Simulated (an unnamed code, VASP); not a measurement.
# Cross-check of PtSe2 between VASP and the unnamed code

Aim: how closely do two programs agree when they are given the same cell, functional and k mesh? Of the first pair: The structure shown is the start of the unnamed-code relaxation below; VASP solves that cell, so the two are compared at the walk's first step.

Program: the unnamed code. Level of theory: plane waves, with VASP 6.6.1 beside it; PBE with D3(BJ). Results are calculated unless marked as measured.

### Step 1. Starting point

Symmetry: P-3m1, No. 164, trigonal system. The conventional cell has a = 3.860 Å, b = 3.860 Å, c = 5.080 Å, α = 90.00°, β = 90.00°, γ = 120.00°. Se has 3 Pt at 2.58 Å nearest. Nearest to Pt lie 6 Se at 2.58 Å. Farther neighbours and most contacts between anions are not listed.

### Step 2. The unnamed code: relaxation, PBE with D3(BJ)

The unnamed code runs on its default PAW (the set named soft_2) files.

The two programs are compared at the cell with which this relaxation starts, whose forces are those of its first step.

File input.yaml:

```yaml
crystal:
  lattice:
    - [3.86, 0.0, 0.0]
    - [-1.93, 3.3428580586, 0.0]
    - [0.0, 0.0, 5.08]
  atoms:
    - { symbol: Se, position: [0.3333333333, 0.6666666667, 0.0] }
    - { symbol: Pt, position: [0.0, 0.0, 0.2559055118] }
    - { symbol: Se, position: [0.6666666667, 0.3333333333, 0.5118110236] }
kpoints:
  mp_grid: { grid: [8, 8, 6] }
scf:
  occupations: { method: fixed }
  max_iter: 120
hamiltonian:
  xc: pbe
  dispersion: d3bj
output: {}
relax:
  f_tol: 0.01
  max_steps: 40
  cell: { fix: [a, b, angles] }
```

Launch:

```
$ dft run input.yaml --threads 4 --pin off --max-ram 10240MiB --backend cpu --events-out ev --progress --plain --runs-dir out
```

Numbers of over 12 decimals in the logs are rounded to 6 here.

What it wrote:

```text
Engine: dft, x86_64-unknown-linux-gnu
Pseudopotentials: kind: paw
Pseudopotential: Se, paw, valence charge 16, recommended cutoff 420 eV (normal), Se.paw
Pseudopotential: Pt, paw, valence charge 18, recommended cutoff 420 eV (normal), Pt.paw
Functional definition: PBE
  parameter kappa = 0.804
  parameter beta = 0.066725
  exchange = pbe_x(kappa = kappa, mu = beta*pi^2/3)
  correlation = pbe_c(beta = beta)
Crystal: 3 atoms, lattice volume = 65.549 Å³
Basis set: ecut = 420 eV, 1277 PW (Γ), exchange–correlation on 54×54×72 points (8 copies of the dense FFT grid, shifted against one another)
Bands: 30, of which v1, the nominal top of the filled ones, is band 25 counted from 1 (24 counted from 0)
Symmetry: 12 space group operations
Space group: P-3m1 (ITA 164), of the structure as read, at distance tolerance 4.0e-5 Å
k-points: 50 of 384
Non-local potential: Se, projectors of the file, l = 0: 2, l = 1: 2, l = 2: 3, l = 3: 1
Non-local potential: Pt, projectors of the file, l = 0: 3, l = 1: 2, l = 2: 2, l = 3: 1
PAW form: soft (Blöchl's): semilocal exchange-correlation on the pseudo side does not see the compensation charge
PAW one-centre angular grid: Se, 590 points (default); XC on 64 Gauss nodes
PAW one-centre angular grid: Pt, 590 points (default); XC on 64 Gauss nodes
Initial density: superposition of atomic densities (neutral atoms: chi_scale 0, normalization atom), corrected by the library's trained network
Initial wavefunctions: pseudopotential atomic-orbital guess
Functional: x = pbe(κ = 0.804, μ = 0.219515), c = pbe(β = 0.066725)
SCF iter   1: F=—  HF=-23463.605460 eV  |F-HF|=—  |Δ(HF+E_count)|=         —  Δρ=3.54e-3  dr2=9.36e-3  ethr=1.77e-3  ⟨swp⟩=4.0  Hψ=4859  notcnv=0  defer=141
preconditioner: auto → Resta (q_TF=auto, 2.608 Å⁻¹)  ε∞=5.9  [insulator: Δε(μ)=0.045 eV  Ē_g=9.697 eV  n_scr=22 (ndim 8)  ℏωp=21.5 eV  f_vac=0.042  ε∞_Penn≈5.9]
SCF iter   2: F=—  HF=-23463.605984 eV  |F-HF|=—  |Δ(HF+E_count)|=   5.24e-4  Δρ=1.20e-3  dr2=9.98e-4  ethr=1.87e-5  ⟨swp⟩=2.0  Hψ=2486  notcnv=0  defer=150
SCF iter   3: F=—  HF=-23463.606059 eV  |F-HF|=—  |Δ(HF+E_count)|=   7.49e-5  Δρ=7.07e-4  dr2=2.07e-4  ethr=2.00e-6  ⟨swp⟩=2.1  Hψ=1894  notcnv=0  defer=150
SCF iter   4: F=—  HF=-23463.606199 eV  |F-HF|=—  |Δ(HF+E_count)|=   1.40e-4  Δρ=8.11e-5  dr2=4.04e-6  ethr=4.13e-7  ⟨swp⟩=2.0  Hψ=2055  notcnv=0  defer=150
SCF iter   5: F=—  HF=-23463.606196 eV  |F-HF|=—  |Δ(HF+E_count)|=   2.63e-6  Δρ=4.30e-5  dr2=9.98e-7  ethr=8.08e-9  ⟨swp⟩=2.0  Hψ=2500  notcnv=0  defer=50
SCF iter   6: F=—  HF=-23463.606197 eV  |F-HF|=—  |Δ(HF+E_count)|=   8.70e-7  Δρ=1.29e-5  dr2=1.26e-7  ethr=2.00e-9  ⟨swp⟩=3.0  Hψ=2500  notcnv=0  defer=50
SCF iter   7: F=-23463.606197 eV  HF=-23463.606197 eV  |F-HF|=1.18e-8  |Δ(HF+E_count)|=   1.31e-7  Δρ=3.51e-6  dr2=8.61e-9  ethr=2.00e-10  ⟨swp⟩=4.0  Hψ=4831  notcnv=0
SCF 1 converged in 7 iterations: F = -23463.606197 eV  dr2 = 8.61e-9
  greatest PAW one-centre occupation: 1.000 electrons in one spin orbital (limit 2), on the Pt atom at site 1 (counted from 0), in its partial waves of l = 0
relax step   1: F+E_penalty+E_count = -23463.60619747 eV  Δ(F+E_penalty+E_count) = +0.000e0 eV  max|allowed force component| = 4.898e-1 eV/Å  Δτ_max = 0.0000 Å  P = -7.368 GPa  Ω = 65.549 Å³  fix = [a, b, alpha, beta, gamma]  reactions: a -8.255, b -8.255 GPa  (7 SCF iters, dr2 threshold 1.00e-7 eV, accepted)
[...]
relax step   4: F+E_penalty+E_count = -23463.68458774 eV  Δ(F+E_penalty+E_count) = -8.986e-4 eV  max|allowed force component| = 2.689e-3 eV/Å  Δτ_max = 0.0112 Å  P = -3.182 GPa  Ω = 60.811 Å³  energy of the carried Pulay correction = +8.769e-4 eV  fix = [a, b, alpha, beta, gamma]  reactions: a -4.646, b -4.646 GPa  (5 SCF iters, dr2 threshold 3.00e-7 eV, accepted)
[...]
relax step   5: F+E_penalty+E_count = -23463.68482460 eV  Δ(F+E_penalty+E_count) = -2.369e-4 eV  max|allowed force component| = 5.366e-4 eV/Å  Δτ_max = 0.0033 Å  P = -3.001 GPa  Ω = 60.575 Å³  energy of the carried Pulay correction = +9.222e-4 eV  fix = [a, b, alpha, beta, gamma]  reactions: a -4.495, b -4.495 GPa  (4 SCF iters, dr2 threshold 1.63e-7 eV, accepted)
[...]
relax step   6: F+E_penalty+E_count = -23463.68395409 eV  Δ(F+E_penalty+E_count) = +8.705e-4 eV  max|allowed force component| = 6.822e-4 eV/Å  Δτ_max = 0.0000 Å  P = -2.997 GPa  Ω = 60.575 Å³  fix = [a, b, alpha, beta, gamma]  reactions: a -4.487, b -4.487 GPa  stress off target by 1.81e-2 GPa on what of the cell is left free  SCF on the basis re-selected at this cell (its energy is not comparable with the rows above)  (7 SCF iters)
basis re-selected at this cell: Δ(F+E_penalty+E_count) = +8.705e-4 eV, ΔP = +0.003 GPa vs the last step (what re-selecting the basis moved, of the pressure what is left beyond the Pulay correction that the steps carried, after the strain that the cell walked since its last selection, with what the two solves' SCF thresholds leave and, on support functions, any second-order correction that the steps lacked; it is no measure of the basis error at this ecutwfc). The dense FFT grid was sized anew with the basis: this SCF ran on 27×27×32 points, the steps before it on 27×27×36, so part of this shift can come from that change (see relax.cell in the input reference). [rest of the remark cut]
SCF converged after 7 iterations
Free energy (F): -23463.683954 eV
Harris-Foulkes:  -23463.683954 eV  (|F-HF|=7.28e-12)
Internal energy: -23463.683954 eV  (E = F + TS)
E sigma→0 (E₀):  -23463.683954 eV
Fermi energy:    14.073094 eV
--- Per-component energies (eV) ---
  E_band       = -953.413275
  E_kinetic    = 872.920070
  E_local      = -6512.459117  (includes V_loc(G=0)·N_el)
  E_nonlocal   = -989.810508
  E_hartree    = 3014.517776
  E_xc         = -469.992143
  E_vxc        = -499.028377  (∫ρ·V_xc dr)
  E_paw        = -13278.283174  (= ΣΔE_a)
  E_vpaw       = 145.930045  (= ΣTr[D̂ρ^β])
  E_aug_tail   = -0.000986  (compensation charges beyond the density's cutoff)
  E_ewald      = -6099.133944
  E_disp       = -1.441928  (pairwise vdW)
  E_smearing   = -0.000000  (= −TS)
  E_closure    = 0.000000  (closes the sum)
  Σ components = -23463.683954   (vs F -23463.683954, Δ=0.00e0)
--- Forces (eV/Å), atoms counted from 1 ---
  atom   1  Se     0.00000000     0.00000000    -0.00068224
  atom   2  Pt    -0.00000000    -0.00000000     0.00000000
  atom   3  Se    -0.00000000    -0.00000000     0.00068224
  max |Σ_I F_I| component: 1.16e-18 eV/Å
--- Stress (GPa, compression-positive) ---
       -4.486947       0.000000       0.000000
        0.000000      -4.486947       0.000000
        0.000000       0.000000      -0.018138
  P = ⅓ Tr σ = -2.9973 GPa (-29.973 kbar)
--- Band table (eV; the first three rows and the last of 50) ---
  k-point 0: bands = [... 21 lower, 10.9752, 12.1535, 12.1535, 14.0731, 14.2234, 14.2234, 16.4946, 17.0590, ... 1 higher]
  k-point 1: bands = [... 21 lower, 10.9599, 11.9398, 11.9398, 13.2872, 14.5456, 14.5456, 16.8194, 17.7916, ... 1 higher]
  k-point 2: bands = [... 21 lower, 10.8425, 11.5886, 11.5886, 12.0401, 15.1669, 15.1669, 17.6899, 18.8884, ... 1 higher]
  k-point 49: bands = [... 21 lower, 9.5330, 9.9530, 10.8148, 10.8982, 15.3993, 15.4895, 19.2420, 19.9431, ... 1 higher]
--- Relaxed structure (5 steps of the walk, 5 accepted, 1 SCFs on fresh bases) ---
  F+E_penalty+E_count = -23463.68395409 eV   max|allowed force component| = 6.822e-4 eV/Å   (the final SCF, on the basis selected at the relaxed cell)
  cell:  # Å, volume = 60.5752 Å³
    - [3.860000, 0, 0]
    - [-1.930000, 3.342858, 0]
    - [0, 0, 4.694505]
  atoms:
    - { symbol: Se, position: [0.333333, 0.666667, -0.00675767] }
    - { symbol: Pt, position: [0, 0, 0.2559055118] }
    - { symbol: Se, position: [0.666667, 0.333333, 0.518569] }
```

It took 6.9 s on 4 threads of Intel Xeon Platinum 8375C at 2.90GHz (Ice Lake), shared host; peak memory 0.51 GiB.

### Step 3. VASP: single point, PBE with D3(BJ), start cell, pair 1

The same cell, functional and mesh now go to VASP, with its own data sets.

Lines of VASP's logs that name or quote its potential files are left out.

File INCAR:

```
SYSTEM = PtSe2
PREC = Accurate
ENCUT = 400
EDIFF = 1E-06
NELM = 120
ISMEAR = 0
SIGMA = 0.01
LREAL = .FALSE.
ALGO = Normal
GGA = PE
IVDW = 12
NBANDS = 17
LASPH = .TRUE.
LORBIT = 11
LWAVE = .FALSE.
LCHARG = .FALSE.
ISIF = 2
GGA_COMPAT = .FALSE.
```

File POSCAR:

```
PtSe2
1.0
    3.8600000000      0.0000000000      0.0000000000
   -1.9300000000      3.3428580000      0.0000000000
    0.0000000000      0.0000000000      5.0800000000
Se Pt
2 1
Direct
    0.3333333333      0.6666666667      0.0000000000
    0.6666666667      0.3333333333      0.5118110236
    0.0000000000      0.0000000000      0.2559055118
```

File KPOINTS:

```
Automatic mesh
0
Gamma
8 8 6
0 0 0
```

The projector-augmented-wave data sets are Se and Pt (PBE family, release 64).

Launch:

```
$ mpirun -np 1 vasp_std
```

What it wrote:

```text
[banner, memory and clock lines left out]
running    1 mpi-ranks, on    1 nodes
 distrk:  each k-point on    1 cores,    1 groups
 distr:  one band on    1 cores,    1 groups

 POSCAR found type information on POSCAR SePt
 POSCAR found :  2 types and       3 ions
 LDA part: xc-table for (Slater+PW92), standard interpolation
 POSCAR, INCAR and KPOINTS ok, starting setup
 FFT: planning ... GRIDC
 FFT: planning ... GRID_SOFT
 FFT: planning ... GRID
 WAVECAR not read
 entering main loop
       N       E                     dE             d eps       ncg     rms          rms(c)
DAV:   1     0.914326383228E+02    0.91433E+02   -0.86929E+03  1700   0.924E+02
DAV:   2    -0.110703449562E+02   -0.10250E+03   -0.99960E+02  2148   0.190E+02
DAV:   3    -0.149514447937E+02   -0.38811E+01   -0.38614E+01  2006   0.387E+01
DAV:   4    -0.149783070219E+02   -0.26862E-01   -0.26855E-01  2217   0.356E+00
DAV:   5    -0.149786012419E+02   -0.29422E-03   -0.29421E-03  2017   0.345E-01    0.106E+01
DAV:   6    -0.145151160999E+02    0.46349E+00   -0.49946E+00  1756   0.200E+01    0.719E+00
DAV:   7    -0.142296988980E+02    0.28542E+00   -0.98698E-01  1746   0.967E+00    0.331E+00
DAV:   8    -0.142208901650E+02    0.88087E-02   -0.77262E-02  1836   0.170E+00    0.848E-01
DAV:   9    -0.142173196198E+02    0.35705E-02   -0.10624E-02  1952   0.996E-01    0.221E-01
DAV:  10    -0.142174115975E+02   -0.91978E-04   -0.19952E-03  1993   0.256E-01    0.338E-02
DAV:  11    -0.142174166894E+02   -0.50919E-05   -0.43902E-05  2200   0.461E-02    0.286E-02
DAV:  12    -0.142174180621E+02   -0.13727E-05   -0.57849E-06  1897   0.153E-02    0.115E-02
DAV:  13    -0.142174178766E+02    0.18557E-06   -0.33127E-06  1989   0.103E-02
   1 F= -.15544548E+02 E0= -.15544520E+02  d E =-.563053E-04
```

[end of part 1 of 2]

[Lines on the potential files, build, host, timing and source positions are cut from VASP's logs without a mark.]

[Logs are printed without paths, hosts, clocks, repeated set-up lines and the standing remarks that a program may print on its own settings, such as how far it seeks lower states.]

[Hosts, paths, dates, database ids (printed as entryN), source tags and the programs' standing remarks are cut or masked in the printed files.]

[VASP runs that did not converge can be left out without a line of their own.]
